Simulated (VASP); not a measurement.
Here is a VASP 6.6.1 calculation.

The input INCAR:

```
PREC     = Accurate       # precision mode
ENCUT    = 600            # plane-wave cutoff, eV
EDIFF    = 1E-6           # SCF threshold, eV
ISMEAR   = 0              # smearing method
SIGMA    = 0.05           # smearing width, eV
LREAL    = False          # projectors in reciprocal space
LASPH    = True           # aspherical terms in the spheres
NELM     = 100            # most SCF steps
ALGO     = Normal         # electronic algorithm
ISIF     = 3              # what is computed and relaxed
LWAVE    = False          # write WAVECAR
LCHARG   = False          # write CHGCAR
GGA      = PE             # functional
IBRION   = 2              # ionic algorithm
NSW      = 60             # ionic steps
EDIFFG   = -0.005         # ionic threshold
```

The input KPOINTS:

```
regular mesh
0
Gamma
  7 7 5
```

POSCAR

```
NaCuSe2
1.0
    4.5983756200      0.0000000000      0.0000000000
   -2.2991878100      3.9823101000      0.0000000000
    0.0000000000      0.0000000000      5.8185674700
Na Cu Se
1 1 2
Direct
    0.0000000000      0.0000000000      0.5000000000
    0.0000000000      0.0000000000      0.0000000000
    0.3333333300      0.6666666700      0.5000000000
    0.6666666700      0.3333333300      0.5000000000
```

Potentials or basis: VASP PAW PBE potentials, release 64 (Na_pv, Cu, Se).

The run is started by

```console
$ cat potpaw_PBE.64/Na_pv/POTCAR potpaw_PBE.64/Cu/POTCAR potpaw_PBE.64/Se/POTCAR > POTCAR
$ mpirun -np 1 vasp_std > vasp.out
```

Problem. What does it give for the band gap on the k mesh?

Solution. None (metal or under the smearing width).

Problem. Predict the space group after relaxing (to 0.05 Å).

Solution. P6/mmm (No. 191).

Problem. Predict the relaxed volume.

Solution. 29.31 Å³/atom.

Problem. What does it give for the relaxed cell?

Solution. a = 5.028 Å, b = 5.028 Å, c = 5.354 Å, α = 90.00°, β = 90.00°, γ = 120.00°.

Step by step:
| step | energy change (eV) | largest force (eV/Å) | pressure (GPa) | volume (Å³) |
| --- | --- | --- | --- | --- |
| 1 | 0.0000 | 0.0000 | 7.15 | 106.55 |
| 2 | -0.6775 | 0.0000 | -0.34 | 125.52 |
| 3 | -0.6782 | 0.0000 | -0.61 | 126.49 |
| 4 | -0.6782 | 0.0000 | -0.51 | 126.08 |
| 5 | -0.6929 | 0.0000 | -0.43 | 124.32 |
| 6 | -0.7144 | 0.0000 | -0.30 | 120.61 |
| 7 | -0.7016 | 0.0000 | 0.64 | 113.20 |
| 8 | -0.7195 | 0.0000 | -0.16 | 118.56 |
| 9 | -0.7200 | 0.0000 | -0.15 | 117.91 |
| 10 | -0.7200 | 0.0000 | -0.12 | 117.75 |
| 11 | -0.7202 | 0.0000 | 0.08 | 116.96 |
| 12 | -0.7203 | 0.0000 | 0.03 | 117.20 |
| 13 | -0.7203 | 0.0000 | 0.00 | 117.28 |
| 14 | -0.7203 | 0.0000 | -0.02 | 117.26 |
| 15 | -0.7203 | 0.0000 | 0.00 | 117.23 |

Caveat: the run has no spin polarisation. With open d or f shells a metallic result of PBE can be an artefact of self-interaction; +U or a hybrid may open a gap.

Time and hardware: the PBE cell relaxation behind this (4 atoms in its input) took 9.8 min on one MPI rank of Intel Xeon Platinum 8175M (Skylake/Cascade Lake). The host was shared with other jobs.
